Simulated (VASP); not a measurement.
# BeSnP2 (R3m) in VASP: notebook, part 3 of 3

VASP 6.6.1.

## 4. Single point, r2SCAN

Contents of POSCAR:

```
BeSnP2
1.0
    1.9188530368      1.1078503173      6.3008352941
   -1.9188530368      1.1078503173      6.3008352941
    0.0000000000     -2.2157006346      6.3008352941
Be Sn P
1 1 2
Direct
    1.0068951668      0.0068951668      0.0068951668
    0.4923811480      0.4923811480      0.4923811480
    0.3622689222      0.3622689222      0.3622689222
    0.8884547630      0.8884547630      0.8884547630
```

Contents of INCAR.step1:

```
PREC = Accurate
ENCUT = 660
ISMEAR = 1
SIGMA = 0.001
LREAL = F
LASPH = T
NELM = 120
NBANDS = 21
GGA = PE
ALGO = Normal
EDIFF = 1E-5
LWAVE = T
LCHARG = F
GGA_COMPAT = F
```

Contents of INCAR.step2:

```
PREC = Accurate
ENCUT = 660
EDIFF = 1E-6
ISMEAR = 1
SIGMA = 0.001
LREAL = F
LASPH = T
NELM = 120
ALGO = Normal
ISIF = 2
LWAVE = F
LCHARG = F
METAGGA = R2SCAN
LMIXTAU = T
NBANDS = 21
ISTART = 1
GGA_COMPAT = F
```

Contents of KPOINTS:

```
regular mesh
0
Gamma
  6 6 6
```

Potentials or basis: VASP PAW PBE potentials, release 64 (Be, Sn_d, P).

Command:

```console
cat potpaw_PBE.64/Be/POTCAR potpaw_PBE.64/Sn_d/POTCAR potpaw_PBE.64/P/POTCAR > POTCAR
cp INCAR.step1 INCAR
mpirun -np 1 vasp_std > vasp.out
cp INCAR.step2 INCAR
mpirun -np 1 vasp_std > vasp.out
```

OUTCAR:

```text
PREC = Accurate
   ENCUT = 660
   EDIFF = 1E-6
   ISMEAR = 1
   LREAL = F
   LASPH = T
   NELM = 120
   ISIF = 2
   METAGGA = R2SCAN
   ISTART = 1

 ion  position               nearest neighbor table
   1  0.007  0.007  0.007-   4 2.24   3 2.25   3 2.25   3 2.25
   2  0.492  0.492  0.492-   3 2.46   4 2.51   4 2.51   4 2.51
   3  0.362  0.362  0.362-   1 2.25   1 2.25   1 2.25   2 2.46
   4  0.888  0.888  0.888-   1 2.24   2 2.51   2 2.51   2 2.51

  LATTYP: Found a trigonal (rhomboedric) cell.
[... 775 lines left out ...]
  Direction    XX          YY          ZZ          XY          YZ          ZX
  --------------------------------------------------------------------------------------
  -------------------------------------------------------------------------------------
  Total        0.0081394      0.0081394     -0.0688211      0.0000000      0.0000000      0.0000000
  in kB        0.1622677      0.1622677     -1.3720179      0.0000000      0.0000000      0.0000000
  external PRESSURE =      -0.3491608 kB  Pullay stress =       0.0000000 kB

 VOLUME and BASIS-vectors are now :
 -----------------------------------------------------------------------------
  energy-cutoff  :      660.00
  volume of cell :       80.37
      direct lattice vectors                 reciprocal lattice vectors
     1.918853037  1.107850317  6.300835294     0.260572326  0.150441503  0.052903039
    -1.918853037  1.107850317  6.300835294    -0.260572326  0.150441503  0.052903039
     0.000000000 -2.215700635  6.300835294     0.000000000 -0.300883006  0.052903039

 POSITION                                       TOTAL-FORCE (eV/Angst)
 -----------------------------------------------------------------------------------
      0.00000      0.00000      0.13034         0.000000      0.000000      0.011167
      0.00000      0.00000      9.30724         0.000000     -0.000000      0.006926
      0.00000      0.00000      6.84779         0.000000     -0.000000      0.020848
      0.00000      0.00000     16.79402         0.000000      0.000000     -0.038940
 -----------------------------------------------------------------------------------
    total drift:                                0.000000     -0.000000     -0.000086

  FREE ENERGIE OF THE ION-ELECTRON SYSTEM (eV)
  ---------------------------------------------------
  free  energy   TOTEN  =       -47.8186528343 eV

  energy  without entropy=      -47.8186528343  energy(sigma->0) =      -47.81865283
```

OSZICAR.step1:

```text
N       E                     dE             d eps       ncg     rms          rms(c)
DAV:   1     0.200883352831E+03    0.20088E+03   -0.13851E+04  1387   0.164E+03
DAV:   2     0.446384577747E+01   -0.19642E+03   -0.18718E+03  1369   0.419E+02
DAV:   3    -0.188256866517E+02   -0.23290E+02   -0.22776E+02  1666   0.118E+02
DAV:   4    -0.196986796510E+02   -0.87299E+00   -0.87058E+00  1643   0.231E+01
DAV:   5    -0.197196449215E+02   -0.20965E-01   -0.20962E-01  1812   0.387E+00    0.635E+00
DAV:   6    -0.190314968124E+02    0.68815E+00   -0.10037E+00  1986   0.854E+00    0.416E+00
DAV:   7    -0.189130783697E+02    0.11842E+00   -0.56409E-01  1727   0.397E+00    0.144E+00
DAV:   8    -0.189151351328E+02   -0.20568E-02   -0.78068E-02  1577   0.182E+00    0.582E-01
DAV:   9    -0.189161032154E+02   -0.96808E-03   -0.57710E-03  1656   0.444E-01    0.217E-01
DAV:  10    -0.189163524117E+02   -0.24920E-03   -0.71077E-04  1668   0.153E-01    0.969E-02
DAV:  11    -0.189165279762E+02   -0.17556E-03   -0.23343E-04  1608   0.864E-02    0.327E-02
DAV:  12    -0.189165437446E+02   -0.15768E-04   -0.26431E-05  1508   0.302E-02    0.214E-02
DAV:  13    -0.189165496590E+02   -0.59144E-05   -0.11979E-05  1281   0.193E-02
   1 F= -.18916550E+02 E0= -.18916550E+02  d E =0.000000E+00
```

It took 6.2 min on 1 thread of Intel Xeon 6975P-C (Granite Rapids), shared host; peak memory 0.5 GiB.

What came out:

| Item | Value |
| --- | --- |
| Free energy | -47.8187 eV |
| Pressure | 0.0 GPa |
| Largest force | 0.039 eV/Å |
| Band gap on the k mesh | 0.78 eV (least direct gap 1.21 eV) |

Forces in eV/Å, atoms in the order of the input:
```
Be   0.000  0.000  0.011
Sn   0.000  0.000  0.007
P    0.000  0.000  0.021
P    0.000  0.000 -0.039
```

Stress tensor (GPa, compression positive):
```
 0.02  0.00  0.00
 0.00  0.02  0.00
 0.00  0.00 -0.14
```

Levels at points of the mesh, in eV from the valence-band top:
```
           k point  band 11  band 12  band 13  band 14  band 15  band 16
(0.00, 0.00, 0.00)    -0.39     0.00     0.00     1.21     3.25     3.36
(0.50, 0.00, 0.00)    -3.74    -2.86    -1.77     2.00     3.46     3.92
(0.50, 0.50, 0.00)    -2.92    -1.46    -1.07     0.78     1.06     3.30
(0.50, 0.50, 0.50)    -1.33    -0.52    -0.52     2.11     3.86     4.09
```

Caveat: the PAW data sets were made with another functional, which shifts forces and pressure a little; spin-orbit coupling is left out, which moves the levels of the heavy elements.

## 5. Single point, r2SCAN

POSCAR is that of step 4.

Contents of INCAR.step1:

```
SYSTEM = BeSnP2
PREC = Accurate
ENCUT = 660
ISMEAR = 0
SIGMA = 0.01
LREAL = .FALSE.
LASPH = .TRUE.
NELM = 120
NBANDS = 21
GGA = PE
ALGO = Normal
EDIFF = 1E-5
LWAVE = .TRUE.
LCHARG = .FALSE.
GGA_COMPAT = .FALSE.
```

Contents of INCAR.step2:

```
SYSTEM = BeSnP2
PREC = Accurate
ENCUT = 660
EDIFF = 1E-6
ISMEAR = 0
SIGMA = 0.01
LREAL = .FALSE.
LASPH = .TRUE.
NELM = 120
ALGO = Normal
ISIF = 2
LWAVE = .FALSE.
LCHARG = .FALSE.
METAGGA = R2SCAN
LMIXTAU = .TRUE.
NBANDS = 21
ISTART = 1
GGA_COMPAT = .FALSE.
```

Contents of KPOINTS:

```
regular mesh
0
G
  6 6 6
  0 0 0
```

Potentials or basis: VASP PAW PBE potentials, release 64 (Be, Sn_d, P).

Command:

```console
cat potpaw_PBE.64/Be/POTCAR potpaw_PBE.64/Sn_d/POTCAR potpaw_PBE.64/P/POTCAR > POTCAR
cp INCAR.step1 INCAR
mpirun -np 1 vasp_std > vasp.out
cp INCAR.step2 INCAR
mpirun -np 1 vasp_std > vasp.out
```

OUTCAR:

```text
SYSTEM = BeSnP2
   PREC = Accurate
   ENCUT = 660
   EDIFF = 1E-6
   ISMEAR = 0
   LREAL = .FALSE.
   LASPH = .TRUE.
   NELM = 120
   ISIF = 2
   METAGGA = R2SCAN
   ISTART = 1

 ion  position               nearest neighbor table
   1  0.007  0.007  0.007-   4 2.24   3 2.25   3 2.25   3 2.25
   2  0.492  0.492  0.492-   3 2.46   4 2.51   4 2.51   4 2.51
   3  0.362  0.362  0.362-   1 2.25   1 2.25   1 2.25   2 2.46
   4  0.888  0.888  0.888-   1 2.24   2 2.51   2 2.51   2 2.51
[... 775 lines left out ...]

  FORCE on cell =-STRESS in cart. coord.  units (eV):
  Direction    XX          YY          ZZ          XY          YZ          ZX
  --------------------------------------------------------------------------------------
  -------------------------------------------------------------------------------------
  Total        0.0081394      0.0081394     -0.0688212      0.0000000      0.0000000      0.0000000
  in kB        0.1622667      0.1622667     -1.3720205      0.0000000      0.0000000      0.0000000
  external PRESSURE =      -0.3491623 kB  Pullay stress =       0.0000000 kB

 VOLUME and BASIS-vectors are now :
 -----------------------------------------------------------------------------
  energy-cutoff  :      660.00
  volume of cell :       80.37
      direct lattice vectors                 reciprocal lattice vectors
     1.918853037  1.107850317  6.300835294     0.260572326  0.150441503  0.052903039
    -1.918853037  1.107850317  6.300835294    -0.260572326  0.150441503  0.052903039
     0.000000000 -2.215700635  6.300835294     0.000000000 -0.300883006  0.052903039

 POSITION                                       TOTAL-FORCE (eV/Angst)
 -----------------------------------------------------------------------------------
      0.00000      0.00000      0.13034         0.000000      0.000000      0.011167
      0.00000      0.00000      9.30724         0.000000      0.000000      0.006926
      0.00000      0.00000      6.84779         0.000000      0.000000      0.020848
      0.00000      0.00000     16.79402         0.000000     -0.000000     -0.038940
 -----------------------------------------------------------------------------------
    total drift:                                0.000000     -0.000000     -0.000086

  FREE ENERGIE OF THE ION-ELECTRON SYSTEM (eV)
  ---------------------------------------------------
  free  energy   TOTEN  =       -47.8186528343 eV

  energy  without entropy=      -47.8186528343  energy(sigma->0) =      -47.81865283
```

OUTCAR.step1:

```text
SYSTEM = BeSnP2
   PREC = Accurate
   ENCUT = 660
   ISMEAR = 0
   LREAL = .FALSE.
   LASPH = .TRUE.
[... 805 lines left out ...]
      0.00000      0.00000      9.30724         0.000000      0.000000     -0.055617
      0.00000      0.00000      6.84779         0.000000      0.000000     -0.240036
      0.00000      0.00000     16.79402         0.000000     -0.000000      0.266439
 -----------------------------------------------------------------------------------
    total drift:                                0.000000     -0.000000     -0.000007

  FREE ENERGIE OF THE ION-ELECTRON SYSTEM (eV)
  ---------------------------------------------------
  free  energy   TOTEN  =       -18.9165496590 eV

  energy  without entropy=      -18.9165496590  energy(sigma->0) =      -18.91654966
```

Run time: 5.6 min. Hardware: 1 thread of Intel Xeon 6975P-C (Granite Rapids), shared host; peak memory 0.5 GiB.

Results:

* Free energy: -47.8187 eV
* Pressure: 0.0 GPa
* Largest force: 0.039 eV/Å
* Band gap on the k mesh: 0.78 eV (least direct gap 1.21 eV)

Forces on the atoms (eV/Å):
```
Be   0.000  0.000  0.011
Sn   0.000  0.000  0.007
P    0.000  0.000  0.021
P    0.000  0.000 -0.039
```

Stress tensor (GPa, compression positive):
```
 0.02  0.00  0.00
 0.00  0.02  0.00
 0.00  0.00 -0.14
```

Levels at points of the mesh, in eV from the valence-band top:
```tsv
k point	band 10	band 11	band 12	band 13	band 14	band 15	band 16	band 17
(0.00, 0.00, 0.00)	-1.57	-0.39	0.00	0.00	1.21	3.25	3.36	3.36
(0.50, 0.00, 0.00)	-3.82	-3.74	-2.86	-1.77	2.00	3.46	3.92	5.26
(0.50, 0.50, 0.00)	-3.20	-2.92	-1.46	-1.07	0.78	1.06	3.30	4.08
(0.50, 0.50, 0.50)	-1.33	-1.33	-0.52	-0.52	2.11	3.86	4.09	4.09
```

Caveat: the PAW data sets were made with another functional, which shifts forces and pressure a little; spin-orbit coupling is left out, which moves the levels of the heavy elements.

## 6. Summary

```tsv
smearing	gap on the mesh (eV)	pressure (GPa)	largest force (eV/Å)
gaussian 0.01 eV	0.78	0.0	0.04
fermi-dirac 0.2 eV	0.79	0.0	0.03
methfessel-paxton 0.001 eV	0.78	0.0	0.04
```

Alike in all rows: task single point; level r2SCAN; potentials or basis VASP PAW PBE potentials, release 64 (Be, Sn_d, P); no spin polarisation; cell as given; k mesh 6 × 6 × 6; cutoff (eV) 660.

Caveats: the PAW data sets were made with another functional, which shifts forces and pressure a little; spin-orbit coupling is left out, which moves the levels of the heavy elements.

Absolute energies hang on the potentials; compare differences alone.
